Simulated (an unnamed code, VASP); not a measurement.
# Ni (linear Ni chain) in two plane-wave programs

Aim: how closely do two programs agree when they are given the same cell, functional and k mesh? The structure shown is the end of the unnamed-code relaxation below.

Method: plane waves, with VASP 6.6.1 beside it; PBE and r2SCAN, in the unnamed code.

## (1) The structure

The cell holds 1 atom: 1 Ni. Its edges and angles: a = 7.500 Å, b = 7.500 Å, c = 2.133 Å, α = 90.0°, β = 90.0°, γ = 90.0°. Vacuum lies along a and b. The structure's axis is c.

## (2) the unnamed code: relaxation, PBE

The unnamed code runs on its default PAW (the set named soft_2) files.

This run makes the geometry at which the two programs are then compared.

input.yaml

```yaml
crystal:
  lattice:
    - [7.5, 0.0, 0.0]
    - [0.0, 7.5, 0.0]
    - [0.0, 0.0, 2.3064]
  atoms:
    - { symbol: Ni, position: [0.5, 0.5, 0.0] }
kpoints:
  mp_grid: { grid: [1, 1, 35] }
scf:
  occupations: { method: fermi_dirac, width: 0.05 }
hamiltonian:
  xc: pbe
relax:
  cell: { fix: [a, b, alpha, beta, gamma] }
  max_steps: 60
```

Run with:

```console
$ dft run input.yaml --threads 4 --pin off --max-ram 8192MiB --backend cpu --events-out ev --progress --plain --runs-dir out
```

Numbers of over 12 decimals in the logs are rounded to 6 here.

What it wrote:

```text
Engine: dft, aarch64-unknown-linux-gnu
Pseudopotentials: kind: paw
Pseudopotential: Ni, paw, valence charge 18, recommended cutoff 420 eV (normal), Ni.paw
Functional definition: PBE
  parameter kappa = 0.804
  parameter beta = 0.066725
  exchange = pbe_x(kappa = kappa, mu = beta*pi^2/3)
  correlation = pbe_c(beta = beta)
Crystal: 1 atoms, lattice volume = 129.735 Å³
Basis set: ecut = 420 eV, 2527 PW (Γ), exchange–correlation on 108×108×32 points (8 copies of the dense FFT grid, shifted against one another)
Bands: 13, of which v1, the nominal top of the filled ones, is band 9 counted from 1 (8 counted from 0)
Symmetry: 16 space group operations
Space group: P4/mmm (ITA 123), of the structure as read, at distance tolerance 5.1e-5 Å
k-points: 18 of 35
Non-local potential: Ni, projectors of the file, l = 0: 3, l = 1: 2, l = 2: 3, l = 3: 1
PAW form: soft (Blöchl's): semilocal exchange-correlation on the pseudo side does not see the compensation charge
PAW one-centre angular grid: Ni, 590 points (default); XC on 64 Gauss nodes
Initial density: superposition of atomic densities (neutral atoms: chi_scale 0, normalization atom), corrected by the library's trained network
Initial wavefunctions: pseudopotential atomic-orbital guess
Functional: x = pbe(κ = 0.804, μ = 0.219515), c = pbe(β = 0.066725)
SCF iter   1: F=—  HF=-5836.700844 eV  |F-HF|=—  |Δ(HF+E_count)|=         —  Δρ=1.33e-2  dr2=3.83e-2  ethr=1.77e-3  ⟨swp⟩=5.2  Hψ=1418  notcnv=0
preconditioner: auto → LDOS  [metal: Δε(μ)=0.007 eV  Ē_g=5.630 eV  σ=0.050 eV  W_gap=0.04  n_scr=20 (ndim 8)  ℏωp=10.3 eV  f_vac=0.733  D(μ)=5.51/eV (n_scr^D=38)  β→1.0]
SCF iter   2: F=—  HF=-5836.806973 eV  |F-HF|=—  |Δ(HF+E_count)|=   1.06e-1  Δρ=4.81e-2  dr2=5.41e-1  ethr=2.13e-4  ⟨swp⟩=3.3  Hψ=633  notcnv=0  recentre
SCF iter   3: F=—  HF=-5836.695369 eV  |F-HF|=—  |Δ(HF+E_count)|=   1.12e-1  Δρ=4.44e-3  dr2=4.27e-3  ethr=2.13e-4  ⟨swp⟩=2.3  Hψ=443  notcnv=0
SCF iter   4: F=—  HF=-5836.695098 eV  |F-HF|=—  |Δ(HF+E_count)|=   2.70e-4  Δρ=1.43e-3  dr2=1.38e-3  ethr=2.37e-5  ⟨swp⟩=2.5  Hψ=496  notcnv=0
SCF iter   5: F=—  HF=-5836.695046 eV  |F-HF|=—  |Δ(HF+E_count)|=   5.25e-5  Δρ=1.06e-3  dr2=2.59e-4  ethr=7.65e-6  ⟨swp⟩=2.5  Hψ=393  notcnv=0
SCF iter   6: F=—  HF=-5836.694998 eV  |F-HF|=—  |Δ(HF+E_count)|=   4.83e-5  Δρ=1.48e-4  dr2=9.59e-6  ethr=1.44e-6  ⟨swp⟩=1.8  Hψ=249  notcnv=0
SCF iter   7: F=—  HF=-5836.694996 eV  |F-HF|=—  |Δ(HF+E_count)|=   1.33e-6  Δρ=1.01e-4  dr2=2.30e-6  ethr=5.33e-8  ⟨swp⟩=1.8  Hψ=308  notcnv=0
SCF iter   8: F=-5836.694996 eV  HF=-5836.694996 eV  |F-HF|=4.08e-8  |Δ(HF+E_count)|=   4.52e-7  Δρ=1.53e-5  dr2=6.71e-8  ethr=5.56e-10  ⟨swp⟩=3.0  Hψ=869  notcnv=0
SCF 1 converged in 8 iterations: F = -5836.694996 eV  dr2 = 6.71e-8
  greatest PAW one-centre occupation: 1.001 electrons in one spin orbital (limit 2), on the Ni atom at site 0 (counted from 0), in its partial waves of l = 1
relax step   1: F+E_penalty+E_count = -5836.69499567 eV  Δ(F+E_penalty+E_count) = +0.000e0 eV  max|allowed force component| = 0.000e0 eV/Å  Δτ_max = 0.0000 Å  P = -1.008 GPa  Ω = 129.735 Å³  fix = [a, b, alpha, beta, gamma]  reactions: a -0.114, b -0.114 GPa  (8 SCF iters, dr2 threshold 1.00e-7 eV, accepted)
[...]
relax step   2: F+E_penalty+E_count = -5836.74351786 eV  Δ(F+E_penalty+E_count) = -4.852e-2 eV  max|allowed force component| = 0.000e0 eV/Å  Δτ_max = 0.0000 Å  P = -0.795 GPa  Ω = 126.626 Å³  energy of the carried Pulay correction = +1.741e-4 eV  fix = [a, b, alpha, beta, gamma]  reactions: a -0.115, b -0.115 GPa  (8 SCF iters, dr2 threshold 1.00e-7 eV, accepted)
[...]
relax step   3: F+E_penalty+E_count = -5836.79225645 eV  Δ(F+E_penalty+E_count) = -4.874e-2 eV  max|allowed force component| = 0.000e0 eV/Å  Δτ_max = 0.0000 Å  P = -0.110 GPa  Ω = 120.302 Å³  energy of the carried Pulay correction = +5.338e-4 eV  fix = [a, b, alpha, beta, gamma]  reactions: a -0.113, b -0.113 GPa  (8 SCF iters, dr2 threshold 1.00e-7 eV, accepted)
[...]
relax step   4: F+E_penalty+E_count = -5836.79234473 eV  Δ(F+E_penalty+E_count) = -8.829e-5 eV  max|allowed force component| = 0.000e0 eV/Å  Δτ_max = 0.0000 Å  P = -0.064 GPa  Ω = 119.983 Å³  energy of the carried Pulay correction = +5.521e-4 eV  fix = [a, b, alpha, beta, gamma]  reactions: a -0.113, b -0.113 GPa  (7 SCF iters, dr2 threshold 2.67e-8 eV, accepted)
[...]
relax step   5: F+E_penalty+E_count = -5836.79157505 eV  Δ(F+E_penalty+E_count) = +7.697e-4 eV  max|allowed force component| = 0.000e0 eV/Å  Δτ_max = 0.0000 Å  P = -0.062 GPa  Ω = 119.983 Å³  fix = [a, b, alpha, beta, gamma]  reactions: a -0.111, b -0.111 GPa  stress off target by 3.64e-2 GPa on what of the cell is left free  SCF on the basis re-selected at this cell (its energy is not comparable with the rows above)  (8 SCF iters)
basis re-selected at this cell: Δ(F+E_penalty+E_count) = +7.697e-4 eV, ΔP = +0.002 GPa vs the last step (what re-selecting the basis moved, of the pressure what is left beyond the Pulay correction that the steps carried, after the strain that the cell walked since its last selection, with what the two solves' SCF thresholds leave and, on support functions, any second-order correction that the steps lacked; it is no measure of the basis error at this ecutwfc). The dense FFT grid was sized anew with the basis: this SCF ran on 54×54×15 points, the steps before it on 54×54×16, so part of this shift can come from that change (see relax.cell in the input reference). [rest of the remark cut]
SCF converged after 8 iterations
Free energy (F): -5836.791575 eV
Harris-Foulkes:  -5836.791575 eV  (|F-HF|=2.00e-11)
Internal energy: -5836.743808 eV  (E = F + TS)
E sigma→0 (E₀):  -5836.767692 eV
Entropy (-TS):   -0.047767 eV (-47.767 meV/atom)
Fermi energy:    -3.057143 eV
--- Per-component energies (eV) ---
  E_band       = -647.493207
  E_kinetic    = 281.525273
  E_local      = -8419.596079  (includes V_loc(G=0)·N_el)
  E_nonlocal   = 645.053587
  E_hartree    = 3744.336830
  E_xc         = -80.847794
  E_vxc        = -103.830010  (∫ρ·V_xc dr)
  E_paw        = -1637.336255  (= ΣΔE_a)
  E_vpaw       = -539.320203  (= ΣTr[D̂ρ^β])
  E_aug_tail   = 0.000552  (compensation charges beyond the density's cutoff)
  E_ewald      = -369.879922
  E_smearing   = -0.047767  (= −TS)
  E_closure    = -0.000000  (closes the sum)
  Σ components = -5836.791575   (vs F -5836.791575, Δ=0.00e0)
--- Forces (eV/Å), atoms counted from 1 ---
  atom   1  Ni     0.00000000     0.00000000     0.00000000
  max |Σ_I F_I| component: 2.02e-28 eV/Å
--- Stress (GPa, compression-positive) ---
       -0.111021       0.000000       0.000000
        0.000000      -0.111021       0.000000
        0.000000       0.000000       0.036376
  P = ⅓ Tr σ = -0.0619 GPa (-0.619 kbar)
--- Relaxed structure (4 steps of the walk, 4 accepted, 1 SCFs on fresh bases) ---
  F+E_penalty+E_count = -5836.79157505 eV   max|allowed force component| = 0.000e0 eV/Å   (the final SCF, on the basis selected at the relaxed cell)
  cell:  # Å, volume = 119.9832 Å³
    - [7.5, 0.0, 0.0]
    - [0.0, 7.5, 0.0]
    - [0.0, 0.0, 2.133035]
  atoms:
    - { symbol: Ni, position: [0.5, 0.5, 0.0] }
```

The job ended after 2.5 s (4 threads of Arm Neoverse V2, shared host).

## (3) VASP: single point, PBE

The same cell, functional, mesh and smearing now go to VASP, with its own data sets.

Lines of VASP's logs that name or quote its potential files are left out.

INCAR

```
SYSTEM = Ni
PREC = Accurate
ENCUT = 600
EDIFF = 1E-06
NELM = 120
ISMEAR = -1
SIGMA = 0.05
LREAL = .FALSE.
ALGO = Normal
GGA = PE
NBANDS = 11
LASPH = .TRUE.
LORBIT = 11
LWAVE = .FALSE.
LCHARG = .FALSE.
ISIF = 2
GGA_COMPAT = .FALSE.
KPAR = 2
```

POSCAR

```
Ni
1.0
    7.5000000000      0.0000000000      0.0000000000
    0.0000000000      7.5000000000      0.0000000000
    0.0000000000      0.0000000000      2.1330346545
Ni
1
Direct
    0.5000000000      0.5000000000      0.0000000000
```

KPOINTS

```
Automatic mesh
0
Gamma
1 1 35
0 0 0
```

PAW data sets: Ni (PBE family, release 64).

Run with:

```console
$ mpirun -np 2 vasp_std
```

What it wrote:

```text
[banner, memory and clock lines left out]
running    2 mpi-ranks, on    1 nodes
 distrk:  each k-point on    1 cores,    2 groups
 distr:  one band on    1 cores,    1 groups

 POSCAR found type information on POSCAR Ni
 POSCAR found :  1 types and       1 ions
 LDA part: xc-table for (Slater+PW92), standard interpolation
 POSCAR, INCAR and KPOINTS ok, starting setup
 FFT: planning ... GRIDC
 FFT: planning ... GRID_SOFT
 FFT: planning ... GRID
 WAVECAR not read
 entering main loop
       N       E                     dE             d eps       ncg     rms          rms(c)
DAV:   1     0.439059583248E+02    0.43906E+02   -0.38111E+03   396   0.758E+02
DAV:   2    -0.172356346550E+01   -0.45630E+02   -0.41558E+02   399   0.148E+02
DAV:   3    -0.293975883887E+01   -0.12162E+01   -0.12119E+01   447   0.292E+01
DAV:   4    -0.295132581052E+01   -0.11567E-01   -0.11565E-01   492   0.355E+00
DAV:   5    -0.295159253774E+01   -0.26673E-03   -0.26672E-03   492   0.382E-01    0.558E+00
DAV:   6    -0.294955357553E+01    0.20390E-02   -0.52871E+00   444   0.343E+01    0.647E+00
DAV:   7    -0.257607624357E+01    0.37348E+00   -0.21676E+00   420   0.179E+01    0.151E+00
DAV:   8    -0.256730101824E+01    0.87752E-02   -0.25062E-02   489   0.212E+00    0.584E-01
DAV:   9    -0.257058231403E+01   -0.32813E-02   -0.10074E-02   432   0.670E-01    0.645E-01
DAV:  10    -0.256503249173E+01    0.55498E-02   -0.26964E-03   458   0.420E-01    0.132E-01
DAV:  11    -0.256483747199E+01    0.19502E-03   -0.19754E-04   425   0.195E-01    0.367E-02
DAV:  12    -0.256481516046E+01    0.22312E-04   -0.50111E-05   416   0.403E-02    0.348E-02
DAV:  13    -0.256483400993E+01   -0.18849E-04   -0.37988E-05   405   0.851E-02    0.269E-02
DAV:  14    -0.256483733127E+01   -0.33213E-05   -0.26750E-05   402   0.691E-02    0.461E-03
DAV:  15    -0.256484654847E+01   -0.92172E-05   -0.20212E-06   399   0.140E-02    0.412E-03
DAV:  16    -0.256484898118E+01   -0.24327E-05   -0.83855E-07   399   0.947E-03    0.151E-03
DAV:  17    -0.256484911154E+01   -0.13036E-06   -0.10828E-07   323   0.265E-03
   1 F= -.25648491E+01 E0= -.25404142E+01  d E =-.488698E-01
```

Hardware: 2 MPI ranks of Intel Xeon Platinum 8559C (Emerald Rapids), shared host.

Parts of OUTCAR (step 3):

```text
ion  position               nearest neighbor table
   1  0.500  0.500  0.000-

  LATTYP: Found a simple tetragonal cell.
 ALAT       =     7.5000000000
 C/A-ratio  =     0.2844046206

 Subroutine GETGRP returns: Found 16 space group operations
 (whereof 16 operations were pure point group operations)

The static configuration has the point symmetry D_4h.

 Found     18 irreducible k-points:

   k-points           NKPTS =     18   k-points in BZ     NKDIM =     18   number of bands    NBANDS=     11

   dimension x,y,z NGX =    60 NGY =   60 NGZ =   18
   dimension x,y,z NGXF=   120 NGYF=  120 NGZF=   36

   ENCUT  =  600.0 eV  44.10 Ry    6.64 a.u.  14.98 14.98  4.26*2*pi/ulx,y,z

   NELECT =      10.0000    total number of electrons

 k-points in reciprocal lattice and weights: Automatic mesh
   0.00000000  0.00000000  0.00000000       0.029
   0.00000000  0.00000000  0.02857143       0.057
   0.00000000  0.00000000  0.05714286       0.057
   0.00000000  0.00000000  0.08571429       0.057
   0.00000000  0.00000000  0.11428571       0.057
   0.00000000  0.00000000  0.14285714       0.057
   0.00000000  0.00000000  0.17142857       0.057
   0.00000000  0.00000000  0.20000000       0.057
   0.00000000  0.00000000  0.22857143       0.057
[...]
0.00000000  0.00000000  0.45714286       0.057
   0.00000000  0.00000000  0.48571429       0.057

 average (electrostatic) potential at core
       1 -94.4663

 E-fermi :  -3.8402

 k-point     1 :       0.0000    0.0000    0.0000
  band No.  band energies     occupation
      1      -7.8958      2.00000
      2      -5.2263      2.00000
      3      -4.5554      2.00000
      4      -4.5518      2.00000
      5      -3.5623      0.00767
      6      -3.5623      0.00767
      7      -1.0058      0.00000
      8      -1.0058      0.00000
      9       0.8299      0.00000
    ...

 k-point     2 :       0.0000    0.0000    0.0286
  band No.  band energies     occupation
      1      -7.8602      2.00000
      2      -5.2102      2.00000
      3      -4.5502      2.00000
      4      -4.5465      2.00000
      5      -3.6016      0.01677
      6      -3.6016      0.01677
      7      -0.9561      0.00000
      8      -0.9561      0.00000
      9       0.8557      0.00000
    ...

 k-point     3 :       0.0000    0.0000    0.0571
  band No.  band energies     occupation
      1      -7.7539      2.00000
      2      -5.1619      2.00000
      3      -4.5345      2.00000
      4      -4.5310      2.00000
      5      -3.7119      0.14273
      6      -3.7119      0.14273
      7      -0.8141      0.00000
      8      -0.8141      0.00000
      9       0.9333      0.00000
    ...

  Total       -0.0926558     -0.0926558      0.0863608      0.0000000      0.0000000      0.0000000
  in kB       -1.2372648     -1.2372648      1.1532058      0.0000000      0.0000000      0.0000000
  external PRESSURE =      -0.4404412 kB  Pullay stress =       0.0000000 kB

  energy-cutoff  :      600.00
  volume of cell :      119.98
      direct lattice vectors                 reciprocal lattice vectors
     7.500000000  0.000000000  0.000000000     0.133333333  0.000000000  0.000000000
     0.000000000  7.500000000  0.000000000     0.000000000  0.133333333  0.000000000
     0.000000000  0.000000000  2.133034654     0.000000000  0.000000000  0.468815637

 POSITION                                       TOTAL-FORCE (eV/Angst)
 -----------------------------------------------------------------------------------
      3.75000      3.75000      0.00000         0.000000      0.000000      0.000000
 -----------------------------------------------------------------------------------
    total drift:                                0.000000      0.000000     -0.000000

  FREE ENERGIE OF THE ION-ELECTRON SYSTEM (eV)
  ---------------------------------------------------
  free  energy   TOTEN  =        -2.5648491115 eV

  energy  without entropy=       -2.5159792706  energy(sigma->0) =       -2.54041419

 total charge
# of ion       s       p       d       tot
------------------------------------------
    1        0.530   0.156   8.376   9.063

[... 3 further parts left out ...]
```

This run has no spin polarisation, so a moment on Ni, if there is one, isn't seen.

## (4) Side by side

Known differences besides the potentials themselves: the data sets hold 18 valence electrons in the unnamed code (on its default PAW (the set named soft_2) files) and 10 in VASP; the cutoff is 420 eV in the unnamed code and 600 eV in VASP; the unnamed code's pressure holds a Pulay correction, VASP's none. Total energies have different zeros and are not compared.

Both answers:

```csv
quantity,unnamed code,VASP,difference
pressure (GPa),-0.06,-0.04,-0.02
```

(Continued in part 2 of 2.)

[Lines on the potential files, build, host, timing and source positions are cut from VASP's logs without a mark.]

[Logs are printed without paths, hosts, clocks, repeated set-up lines and the standing remarks that a program may print on its own settings, such as how far it seeks lower states.]

[Hosts, paths, dates, database ids (printed as entryN), source tags and the programs' standing remarks are cut or masked in the printed files.]

[VASP runs that did not converge can be left out without a line of their own.]
